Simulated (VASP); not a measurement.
All values below come from optB88-vdW, VASP's PBE PAW potentials (set 64) (plane waves; VASP 6.6.1).

A VASP calculation is set up with these files.

POSCAR:
```
Li2Se
1
    0.0000000000     2.9913288893     2.9913288893
    2.9913288893     0.0000000000     2.9913288893
    2.9913288893     2.9913288893     0.0000000000
Li Se
2 1
Direct
  0.2500000000   0.2500000000   0.2500000000
  0.7500000000   0.7500000000   0.7500000000
  1.0000000000   0.0000000000   0.0000000000
```

### KPOINTS
```
k-points along high-symmetry lines
15
Line-mode
Reciprocal
  0.000000   0.000000   0.000000 ! GAMMA
  0.500000   0.000000   0.500000 ! X

  0.500000   0.000000   0.500000 ! X
  0.625000   0.250000   0.625000 ! U

  0.375000   0.375000   0.750000 ! K
  0.000000   0.000000   0.000000 ! GAMMA

  0.000000   0.000000   0.000000 ! GAMMA
  0.500000   0.500000   0.500000 ! L

  0.500000   0.500000   0.500000 ! L
  0.500000   0.250000   0.750000 ! W

  0.500000   0.250000   0.750000 ! W
  0.500000   0.000000   0.500000 ! X
```

INCAR:
```
PREC = Accurate
PARAM1 = 0.1833333333
LORBIT = 11   ! lm-projected
LUSE_VDW = .True.
LMAXMIX = 4   ! l cut-off of mixed one-centre charges
LREAL = .False.   ! projection in real space or not
NELM = 100   ! most electronic steps
AGGAC = 0.0
ENCUT = 520   ! plane-wave cut-off (eV)
LWAVE = .False.
ISMEAR = 0   ! Gaussian
ICHARG = 11   ! fixed density
SYSTEM = Li2Se
GGA = BO
EDIFF = 1E-7
LASPH = .True.
ALGO = Normal   ! blocked Davidson
PARAM2 = 0.22
LCHARG = .False.
SIGMA = 0.05   ! width (eV)
```

POTCAR, in this order: Li_sv Se (PBE.64 set). Program: vasp_std. Read from the step before: CHGCAR.

Output

OSZICAR:
```
       N       E                     dE             d eps       ncg     rms          rms(c)
DAV:   1     0.408658031265E+02    0.40866E+02   -0.58051E+03  1800   0.118E+03
DAV:   2    -0.131768622897E+01   -0.42183E+02   -0.39893E+02  2190   0.186E+02
DAV:   3    -0.701643924227E+01   -0.56988E+01   -0.56831E+01  3244   0.532E+01
DAV:   4    -0.727171016391E+01   -0.25527E+00   -0.25512E+00  2462   0.123E+01
DAV:   5    -0.727712634012E+01   -0.54162E-02   -0.54159E-02  2722   0.167E+00
DAV:   6    -0.727720895076E+01   -0.82611E-04   -0.82611E-04  2568   0.188E-01
DAV:   7    -0.727721215698E+01   -0.32062E-05   -0.32062E-05  2898   0.241E-02
DAV:   8    -0.727721222122E+01   -0.64247E-07   -0.64244E-07  2526   0.290E-03
   1 F= -.72772122E+01 E0= -.72772122E+01  d E =-.452843E-18
```

OUTCAR:
```
 val. band max:        0.9705861228   @ k =   0.0000   0.0000   0.0000

 cond. band min:       4.0097934838   @ k =   0.5000   0.0000   0.5000



 k-point     1 :       0.0000    0.0000    0.0000
  band No.  band energies     occupation
      1     -44.1360      2.00000
      2     -44.1121      2.00000
      3     -10.4683      2.00000
      4       0.9706      2.00000
      5       0.9706      2.00000
      6       0.9706      2.00000
      7       4.4724      0.00000
      8       6.6623      0.00000
      9       6.6623      0.00000
     10       6.6623      0.00000

 k-point     2 :       0.0357    0.0000    0.0357
  band No.  band energies     occupation
      1     -44.1359      2.00000
      2     -44.1121      2.00000
      3     -10.4628      2.00000
      4       0.9143      2.00000
      5       0.9450      2.00000
      6       0.9450      2.00000
      7       4.5419      0.00000
      8       6.6697      0.00000
      9       6.7070      0.00000
     10       6.7070      0.00000

 k-point     3 :       0.0714    0.0000    0.0714
  band No.  band energies     occupation
      1     -44.1356      2.00000
      2     -44.1124      2.00000
      3     -10.4465      2.00000
      4       0.7605      2.00000
      5       0.8715      2.00000
      6       0.8715      2.00000
      7       4.7301      0.00000
      8       6.6914      0.00000
      9       6.8376      0.00000
     10       6.8376      0.00000

 k-point     4 :       0.1071    0.0000    0.1071
  band No.  band energies     occupation
      1     -44.1351      2.00000
      2     -44.1128      2.00000
      3     -10.4201      2.00000
      4       0.5421      2.00000
      5       0.7586      2.00000
      6       0.7586      2.00000
      7       4.9858      0.00000
      8       6.7262      0.00000
      9       7.0453      0.00000
     10       7.0453      0.00000

 k-point     5 :       0.1429    0.0000    0.1429
  band No.  band energies     occupation
...
```

The density is held fixed in this step, so its total energy and stress have no physical meaning.

The compound is Li2Se in the antifluorite structure. It was relaxed first.
